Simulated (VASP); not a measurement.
**From VASP inputs to the unnamed code: LiTlTe$_{2}$ (strained I-III-VI2 ordering on zincblende lattice)**

INCAR

```
GGA = PE
SIGMA = 0.02
IBRION = -1
LWAVE = .FALSE.
PREC = Accurate
LREAL = .FALSE.
LASPH = .TRUE.
ISIF = 2
NSW = 0
NELM = 120
ISMEAR = -1
ENCUT = 520
NBANDS = 22
LCHARG = .FALSE.
EDIFF = 1E-7
```

KPOINTS

```
KPOINTS created by Atomic Simulation Environment
0
Gamma
6 6 6
0 0 0
```

KPOINTS_OPT

```
special points
9
Reciprocal
0.0000000000 0.0000000000 0.0000000000 1
-0.5000000000 -0.5000000000 -0.5000000000 1
-0.5000000000 -0.1880970784 -0.8119029216 1
-0.1880970784 0.1880970784 -0.5000000000 1
0.0000000000 0.0000000000 -0.5000000000 1
0.0000000000 0.3440485392 -0.3440485392 1
-0.3440485392 0.0000000000 -0.6559514608 1
-0.5000000000 0.0000000000 -0.5000000000 1
-0.0947270000 -0.0947270000 -0.0947270000 1
```

POSCAR

```
Li Tl Te
 1.0000000000000000
     2.3054276642877474    1.3310392825904072    7.2753863575969513
    -2.3054276642877474    1.3310392825904072    7.2753863575969513
     0.0000000000000000   -2.6620785651308143    7.2753863576060986
 Li  Tl  Te
   1   1   2
Cartesian
  2.3054276642877474  1.3310392825910626  7.5614878269204615
 -0.0000000000000001  0.0000000000245002 10.6948516025115925
 -0.0000000000000000  0.0000000000181944  7.9423547369736776
 -0.0000000000000001  0.0000000000441500 19.2724705685912170
```

VASP ran with the recommended PBE PAW datasets (28 valence electrons in the cell).

Write an unnamed-code input for this cell and level of theory.



```yaml
crystal:
  lattice:
    - [2.3054276643, 1.3310392826, 7.2753863576]
    - [-2.3054276643, 1.3310392826, 7.2753863576]
    - [0.0, -2.6620785651, 7.2753863576]
  atoms:
    - { symbol: Li, position: [1.0131081913, 0.0131081913, 0.0131081913] }
    - { symbol: Tl, position: [0.490001542, 0.490001542, 0.490001542] }
    - { symbol: Te, position: [0.3638915446, 0.3638915446, 0.3638915446] }
    - { symbol: Te, position: [0.8829987221, 0.8829987221, 0.8829987221] }
kpoints:
  mp_grid: { grid: [6, 6, 6] }
  band_path:
    path:
      - [0.0, 0.0, 0.0]
      - [-0.5, -0.5, -0.5]
      - [-0.5, -0.1880970784, -0.8119029216]
      - [-0.1880970784, 0.1880970784, -0.5]
      - [0.0, 0.0, -0.5]
      - [0.0, 0.3440485392, -0.3440485392]
      - [-0.3440485392, 0.0, -0.6559514608]
      - [-0.5, 0.0, -0.5]
      - [-0.094727, -0.094727, -0.094727]
    npoints: 1
hamiltonian:
  xc: pbe
scf:
  occupations: { method: fermi_dirac, width: 0.02 }
  n_extra_bands: 5
output:
  forces: true
  stress: true
  eigenvalues: true
```

Other inputs would serve too.

|  | VASP | unnamed code |
| --- | --- | --- |
| gap between bands v and c | -0.02 eV (bands overlap: a metal) | -0.02 eV (bands overlap: a metal) |
| least direct gap | 0.00 eV | 0.00 eV |
| pressure | 1.2 GPa | 1.2 GPa |
| largest force | 0.23 eV/Å | 0.24 eV/Å |

Each program uses its own PAW datasets. VASP's cell holds 28 valence electrons and the unnamed code's 48. The unnamed code's stress includes a Pulay correction; VASP's doesn't.

Timing: the PBE single point behind this (4 atoms in its input) took 4.6 min (wall time) on one MPI rank of Intel Xeon Platinum 8488C. Command: `mpirun -np 1 vasp_std`. The host was shared, so the time is rough.
